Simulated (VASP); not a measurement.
Calculation: PBE GGA with spin-orbit coupling, VASP's PBE PAW potentials (set 64) (plane waves; VASP).

The input files of a VASP run:

File POSCAR:
```
BaAl4
1
   -2.2903908686     2.2903908686     5.6571589161
    2.2903908686    -2.2903908686     5.6571589161
    2.2903908686     2.2903908686    -5.6571589161
Ba Al
1 4
Direct
  0.0000000000   0.0000000000   0.0000000000
  0.7500000000   0.2500000000   0.5000000000
  0.2500000000   0.7500000000   0.5000000000
  0.3807248980   0.3807248980   0.0000000000
  0.6192751020   0.6192751020   0.0000000000
```

KPOINTS:
```
Automatic
0
G
  9 9 9
0 0 0
```

**KPOINTS_OPT**
```
k-points along high-symmetry lines
5
Line-mode
Reciprocal
  0.000000   0.000000   0.000000 ! GAMMA
  0.000000   0.000000   0.500000 ! X

  0.000000   0.000000   0.500000 ! X
  0.250000   0.250000   0.250000 ! P

  0.250000   0.250000   0.250000 ! P
  0.000000   0.500000   0.000000 ! N

  0.000000   0.500000   0.000000 ! N
  0.000000   0.000000   0.000000 ! GAMMA

  0.000000   0.000000   0.000000 ! GAMMA
  0.500000   0.500000  -0.500000 ! M

  0.500000   0.500000  -0.500000 ! M
  0.291638   0.708362  -0.291638 ! S

 -0.291638   0.291638   0.291638 ! S_0
  0.000000   0.000000   0.000000 ! GAMMA

  0.000000   0.000000   0.500000 ! X
 -0.083276   0.083276   0.500000 ! R

  0.500000   0.500000  -0.083276 ! G
  0.500000   0.500000  -0.500000 ! M
```

### INCAR
```
# general
SYSTEM      =  BaAl4
PREC        =  Accurate
ENCUT       =  400
LREAL       =  .FALSE.
LASPH       =  .TRUE.

# electronic loop
EDIFF       =  1E-6
NELM        =  100   # most electronic steps
ALGO        =  Normal   # blocked Davidson
LMAXMIX     =  4

# smearing
ISMEAR      =  0   # Gaussian
SIGMA       =  0.05   # width (eV)

# functional
GGA         =  PE   # PBE
GGA_COMPAT  =  .FALSE.

# spin
MAGMOM      =  15*0
LSORBIT     =  .TRUE.

# output
LWAVE       =  .FALSE.
LCHARG      =  .FALSE.
```

POTCAR, in this order: Ba_sv Al (PBE.64 set). Program: vasp_ncl.

Output

OSZICAR:
```
       N       E                     dE             d eps       ncg     rms          rms(c)
DAV:   1     0.789993463558E+02    0.78999E+02   -0.72392E+03  4500   0.981E+02
DAV:   2    -0.108159452433E+02   -0.89815E+02   -0.86921E+02  6588   0.169E+02
DAV:   3    -0.181594908895E+02   -0.73435E+01   -0.72462E+01  5788   0.482E+01
DAV:   4    -0.183405865153E+02   -0.18110E+00   -0.18074E+00  6590   0.787E+00
DAV:   5    -0.183433460092E+02   -0.27595E-02   -0.27586E-02  5644   0.879E-01    0.490E+00
DAV:   6    -0.182957297474E+02    0.47616E-01   -0.46087E-02  5412   0.134E+00    0.291E+00
DAV:   7    -0.182715694674E+02    0.24160E-01   -0.57032E-02  5542   0.176E+00    0.303E-01
DAV:   8    -0.182711570082E+02    0.41246E-03   -0.69418E-03  5826   0.398E-01    0.239E-01
DAV:   9    -0.182711589437E+02   -0.19355E-05   -0.47513E-04  6124   0.117E-01    0.157E-01
DAV:  10    -0.182711818962E+02   -0.22952E-04   -0.24491E-04  6278   0.877E-02    0.311E-02
DAV:  11    -0.182711777808E+02    0.41154E-05   -0.71793E-05  5096   0.514E-02    0.874E-03
DAV:  12    -0.182711760921E+02    0.16887E-05   -0.15563E-05  5328   0.214E-02    0.110E-02
DAV:  13    -0.182711765987E+02   -0.50664E-06   -0.12256E-06  3982   0.752E-03
   1 F= -.18271177E+02 E0= -.18270338E+02  d E =-.167710E-02  mag=    -0.0000     0.0000     0.0000
       N       E                     dE             ncg
```

File OUTCAR:
```
------------------------ aborting loop because EDIFF is reached ----------------------------------------
  FORCE on cell =-STRESS in cart. coord.  units (eV):
  Direction    XX          YY          ZZ          XY          YZ          ZX
  --------------------------------------------------------------------------------------
  Total        0.0285479      0.0285479      0.0531855      0.0000000     -0.0000000      0.0000000
  in kB        0.3853078      0.3853078      0.7178382      0.0000000     -0.0000000      0.0000000
  external PRESSURE =       0.4961513 kB  Pullay stress =       0.0000000 kB
  volume of cell :      118.71
      direct lattice vectors                 reciprocal lattice vectors
    -2.290390869  2.290390869  5.657158916     0.000000000  0.218303350  0.088383587
     2.290390869 -2.290390869  5.657158916     0.218303350  0.000000000  0.088383587
     2.290390869  2.290390869 -5.657158916     0.218303350  0.218303350  0.000000000
  FREE ENERGIE OF THE ION-ELECTRON SYSTEM (eV)
  ---------------------------------------------------
  free  energy   TOTEN  =       -18.2711765987 eV

  energy  without entropy=      -18.2694994995  energy(sigma->0) =      -18.27033805

 Ion:    1  E_soc:     -0.3991180

 Ion:    2  E_soc:     -0.0001655

 Ion:    3  E_soc:     -0.0001655

 Ion:    4  E_soc:     -0.0001702

 Ion:    5  E_soc:     -0.0001702
```
(Selected blocks of OUTCAR.)

The compound is BaAl4 in the sg139 structure. It was relaxed first.
